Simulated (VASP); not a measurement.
A 63-atom supercell of Si (diamond) holds Bi on the Si site with a neighbouring Si vacancy in charge state +1. Two spin states are compared by HSE06 single points, each at its own PBE-relaxed positions: one without spin polarisation (0 μB), the other with the total moment held at 2 μB. Calculation: HSE06 screened hybrid, VASP's PBE PAW potentials (set 64) (plane waves; VASP 6.6.1). Settings: PREC = Normal, LREAL = Auto, ISYM = 0, NELECT = 252.0, EDIFF = 1E-5, 400 eV cut-off, 1×1×1 Γ-centred mesh, Gaussian smearing of 0.050 eV, potentials Si Bi.

The cell is charged, with a uniform compensating background. The supercell is sampled at Γ alone, which is coarse: total energies, pressure and levels can be off, energies of defects by several tenths of an eV.

Question: Which spin state lies lower, and by how much?

Answer: In this Γ-only cell, the state with 0 μB lies lower, by 0.19 eV. That is within the possible sampling error, so the order isn't settled.

The cell is a supercell with a defect, built from Si (diamond). The cell's shape comes from a PBE relaxation.
